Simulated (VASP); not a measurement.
Method: PBE GGA, VASP's PBE PAW potentials (set 64) (plane waves; VASP).

A VASP calculation is set up with these files.

### KPOINTS
```
K-points
0
gamma
16 16 16
```

**POSCAR**
```
Pd
1
    0.0000000000     1.8894291872     1.8894291872
    1.8894291872    -0.0000000000     1.8894291872
    1.8894291872     1.8894291872    -0.0000000000
Pd
1
Direct
  0.0000000000   0.0000000000   0.0000000000
```

**INCAR**
```
ALGO  =  Normal
EDIFF  =  1E-6
EDIFFG  =  -0.02
ENCUT  =  500
GGA  =  PE
IBRION  =  2
ISIF  =  3
ISMEAR  =  1
LASPH  =  .TRUE.
LCHARG  =  .FALSE.
LMAXMIX  =  4
LREAL  =  .FALSE.
LWAVE  =  .FALSE.
NELM  =  100
NSW  =  40
PREC  =  Accurate
PSTRESS  =  300
SIGMA  =  0.1
SYSTEM  =  Pd
```

POTCAR, in this order: Pd (PBE.64 set). Program: vasp_std.

Estimate the energy per atom (σ→0, without the pV term) and band gap (on the k-mesh).

The energy per atom (σ→0) is -5.069 eV/atom and the band gap (on the k-mesh) is none (metal, semimetal or under 0.01 eV). The pressure is 30.00 GPa, as PSTRESS (in kbar) sets it. The last line of OSZICAR gives F and E0 with the pV term added, so they are enthalpies and lie above the energy.

**OSZICAR**
```
...
DAV:   5    -0.535923398233E+01   -0.17700E-04   -0.17699E-04  3098   0.108E-01    0.101E+01
DAV:   6    -0.509240446285E+01    0.26683E+00   -0.10262E+00  2685   0.989E+00    0.507E+00
DAV:   7    -0.507350162170E+01    0.18903E-01   -0.21441E-02  3199   0.131E+00    0.239E+00
DAV:   8    -0.506855752130E+01    0.49441E-02   -0.15141E-03  2883   0.381E-01    0.897E-02
DAV:   9    -0.506855582241E+01    0.16989E-05   -0.90297E-06  3245   0.339E-02    0.131E-02
DAV:  10    -0.506856067849E+01   -0.48561E-05   -0.18121E-06  2976   0.127E-02    0.386E-03
DAV:  11    -0.506856043798E+01    0.24050E-06   -0.24320E-08  1435   0.146E-03
   1 F= -.25425652E+01 E0= -.25426250E+01  d E =-.254257E+01
```

The compound is Pd in the fcc structure. It was relaxed first under an external pressure of 30 GPa.
